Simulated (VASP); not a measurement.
# LuCd (Pm-3m) in VASP: further runs, part 2 of 2

VASP 6.6.1. The steps go on from the part before.

## (3) Single point, PBEsol

Input file POSCAR:

```
LuCd
1.0
    3.6070620490      0.0000000000      0.0000000000
    0.0000000000      3.6070620490      0.0000000000
    0.0000000000      0.0000000000      3.6070620490
Lu Cd
1 1
Direct
    0.5000000000      0.5000000000      0.5000000000
    0.0000000000      0.0000000000      0.0000000000
```

Input file INCAR.step1:

```
ALGO = Normal
EDIFF = 1E-7
ENCUT = 520
GGA = PS
ISIF = 2
ISMEAR = -1
LASPH = True
LCHARG = True
LREAL = False
LWAVE = False
NBANDS = 26
NELM = 80
PREC = Accurate
SIGMA = 0.05
```

Input file KPOINTS.step1:

```
k-points
0
Gamma
  11 11 11
```

Input file INCAR.step2:

```
ALGO = Normal
EDIFF = 1E-7
ENCUT = 520
GGA = PS
ICHARG = 11
ISIF = 2
ISMEAR = -5
LASPH = True
LCHARG = False
LORBIT = 11
LREAL = False
LWAVE = False
NEDOS = 1001
NELM = 80
PREC = Accurate
SIGMA = 0.05
```

Input file KPOINTS.step2:

```
k-points
0
Gamma
  17 17 17
```

Potentials or basis: VASP PAW PBE potentials, release 64 (Lu, Cd).

Command:

```console
$ cat potpaw_PBE.64/Lu/POTCAR potpaw_PBE.64/Cd/POTCAR > POTCAR
$ cp INCAR.step1 INCAR
$ cp KPOINTS.step1 KPOINTS
$ mpirun -np 1 vasp_std > vasp.out
$ cp INCAR.step2 INCAR
$ cp KPOINTS.step2 KPOINTS
$ mpirun -np 1 vasp_std > vasp.out
```

OUTCAR:

```text
EDIFF = 1E-7
   ENCUT = 520
   GGA = PS
   ICHARG = 11
   ISIF = 2
   ISMEAR = -5
   LASPH = True
   LORBIT = 11
   LREAL = False
   NELM = 80
   PREC = Accurate

 ion  position               nearest neighbor table
   1  0.500  0.500  0.500-   2 3.12   2 3.12   2 3.12   2 3.12   2 3.12   2 3.12   2 3.12   2 3.12

   2  0.000  0.000  0.000-   1 3.12   1 3.12   1 3.12   1 3.12   1 3.12   1 3.12   1 3.12   1 3.12

  LATTYP: Found a simple cubic cell.
 ALAT       =     3.6070620490

  Lattice vectors:

 A1 = (   3.6070620490,   0.0000000000,   0.0000000000)
 A2 = (   0.0000000000,   3.6070620490,   0.0000000000)
 A3 = (   0.0000000000,   0.0000000000,   3.6070620490)

Analysis of symmetry for initial positions (statically):
=====================================================================
 Subroutine PRICEL returns:
 Original cell was already a primitive cell.

 Routine SETGRP: Setting up the symmetry group for a
 simple cubic supercell.

 Subroutine GETGRP returns: Found 48 space group operations
 (whereof 48 operations were pure point group operations)
 out of a pool of 48 trial point group operations.

The static configuration has the point symmetry O_h .

Analysis of symmetry for dynamics (positions and initial velocities):
=====================================================================
 Subroutine PRICEL returns:
 Original cell was already a primitive cell.

 Routine SETGRP: Setting up the symmetry group for a
 simple cubic supercell.

 Subroutine GETGRP returns: Found 48 space group operations
 (whereof 48 operations were pure point group operations)
 out of a pool of 48 trial point group operations.

The dynamic configuration has the point symmetry O_h .

 Subroutine INISYM returns: Found 48 space group operations
 (whereof 48 operations are pure point group operations),
 and found     1 'primitive' translations
[... 119 lines left out ...]
  Fermi-wavevector in a.u.,A,eV,Ry     =   1.512360  2.857946 31.119683  2.287232
  Thomas-Fermi vector in A             =   2.622294
   LORBIT       =     11    0 simple, 1 ext, 2 COOP (PROOUT), +10 PAW based schemes
   GGA     = PS    functional components
   LHFCALC =     F    Hartree Fock is set to
   AEXX    =    0.0000 exact exchange contribution
   IVDW    =     0    specifies the selected vdW correction
   LEPSILON=     F    determine dielectric tensor
   LRPA    =     F    only Hartree local field effects (RPA)
 non-spin polarized calculation
 Fermi weights with tetrahedron method with Bloechl corrections
  energy-cutoff  :      520.00
  volume of cell :       46.93
 maximum number of plane-waves:      1283
 NGX is ok and might be reduce to    28

 number of electron      37.0000003 magnetization

 Free energy of the ion-electron system (eV)
  ---------------------------------------------------
  ext. energy  EPLUGINS =         0.00000000
  ---------------------------------------------------
  free energy    TOTEN  =        -6.76576194 eV

  energy without entropy =       -6.76576194  energy(sigma->0) =       -6.76576194

 E-fermi :   2.8407     XC(G=0): -11.3700

 val. band max:        2.9111999562   @ k =   0.1765   0.1765   0.1765
 cond. band min:       2.8203230071   @ k =   0.1765   0.1765   0.0000
 fundamental gap:     -0.0908769490
 Fermi energy:         2.8406598709

 k-point     1 :       0.0000    0.0000    0.0000
  band No.  band energies     occupation
      1     -53.7909      2.00000
      2     -24.3755      2.00000
      3     -24.3755      2.00000
      4     -24.3755      2.00000
      5      -6.0843      2.00000
      6      -6.0843      2.00000
[... 589 lines left out ...]
     21       4.4986      0.00000
     22       7.0134      0.00000

 [... further k-points ...]

------------------------ aborting loop because EDIFF is reached ----------------------------------------

  FORCE on cell =-STRESS in cart. coord.  units (eV):
  Direction    XX          YY          ZZ          XY          YZ          ZX
  --------------------------------------------------------------------------------------
  -------------------------------------------------------------------------------------
  Total        0.0704818      0.0704818      0.0704818     -0.0000000     -0.0000000      0.0000000
  in kB        2.4061712      2.4061712      2.4061712     -0.0000000     -0.0000000      0.0000000
  external PRESSURE =       2.4061712 kB  Pullay stress =       0.0000000 kB

 VOLUME and BASIS-vectors are now :
 -----------------------------------------------------------------------------
  energy-cutoff  :      520.00
  volume of cell :       46.93
      direct lattice vectors                 reciprocal lattice vectors
     3.607062049  0.000000000  0.000000000     0.277233933  0.000000000  0.000000000
     0.000000000  3.607062049  0.000000000     0.000000000  0.277233933  0.000000000
     0.000000000  0.000000000  3.607062049     0.000000000  0.000000000  0.277233933

 POSITION                                       TOTAL-FORCE (eV/Angst)
 -----------------------------------------------------------------------------------
      1.80353      1.80353      1.80353         0.000000      0.000000      0.000000
      0.00000      0.00000      0.00000         0.000000      0.000000      0.000000
 -----------------------------------------------------------------------------------
    total drift:                                0.000000      0.000000      0.000000

  FREE ENERGIE OF THE ION-ELECTRON SYSTEM (eV)
  ---------------------------------------------------
  free  energy   TOTEN  =        -6.7657619418 eV

  energy  without entropy=       -6.7657619418  energy(sigma->0) =       -6.76576194

 total charge

# of ion       s       p       d       f       tot
--------------------------------------------------
    1        2.291   6.073   0.755  13.968  23.087
    2        0.593   0.418   9.417   0.000  10.428
--------------------------------------------------
tot          2.884   6.492  10.172  13.968  33.515
```

OUTCAR.step1:

```text
EDIFF = 1E-7
   ENCUT = 520
   GGA = PS
   ISIF = 2
   ISMEAR = -1
[... 918 lines left out ...]
 -----------------------------------------------------------------------------------
      1.80353      1.80353      1.80353         0.000000      0.000000      0.000000
      0.00000      0.00000      0.00000         0.000000      0.000000      0.000000
 -----------------------------------------------------------------------------------
    total drift:                                0.000000      0.000000      0.000000

  FREE ENERGIE OF THE ION-ELECTRON SYSTEM (eV)
  ---------------------------------------------------
  free  energy   TOTEN  =        -6.7737754781 eV

  energy  without entropy=       -6.7636086432  energy(sigma->0) =       -6.76869206
```

OSZICAR.step1:

```text
N       E                     dE             d eps       ncg     rms          rms(c)
DAV:   1     0.216207704432E+03    0.21621E+03   -0.16100E+04  3906   0.456E+03
DAV:   2     0.121123646299E+02   -0.20410E+03   -0.19660E+03  3184   0.516E+02
DAV:   3    -0.623275814882E+01   -0.18345E+02   -0.18073E+02  3958   0.108E+02
DAV:   4    -0.707423641973E+01   -0.84148E+00   -0.83237E+00  4088   0.163E+01
DAV:   5    -0.709414309564E+01   -0.19907E-01   -0.19875E-01  3756   0.253E+00    0.517E+00
DAV:   6    -0.681224308637E+01    0.28190E+00   -0.77631E-01  3726   0.101E+01    0.315E+00
DAV:   7    -0.678176379088E+01    0.30479E-01   -0.75927E-02  3954   0.261E+00    0.142E+00
DAV:   8    -0.677366019565E+01    0.81036E-02   -0.15968E-02  4196   0.107E+00    0.120E-01
DAV:   9    -0.677373519114E+01   -0.74995E-04   -0.76314E-04  4028   0.270E-01    0.750E-02
DAV:  10    -0.677377686160E+01   -0.41670E-04   -0.11287E-04  3914   0.104E-01    0.130E-02
DAV:  11    -0.677377550838E+01    0.13532E-05   -0.75336E-06  3910   0.278E-02    0.353E-03
DAV:  12    -0.677377562727E+01   -0.11889E-06   -0.72438E-07  3652   0.709E-03    0.279E-03
DAV:  13    -0.677377551735E+01    0.10992E-06   -0.32842E-07  3560   0.671E-03    0.671E-04
DAV:  14    -0.677377547811E+01    0.39239E-07   -0.24612E-08  1752   0.124E-03
   1 F= -.67737755E+01 E0= -.67686921E+01  d E =-.101668E-01
```

It took 2.2 min on 1 thread of AMD EPYC 7R13 (Zen 3), shared host; peak memory 0.28 GiB.

Results:

- Valence electrons inside the program's atomic spheres: Lu 23.09; Cd 10.43

Caveat: the PAW data sets were made with another functional, which shifts forces and pressure a little; spin-orbit coupling is left out, which moves the levels of the heavy elements.
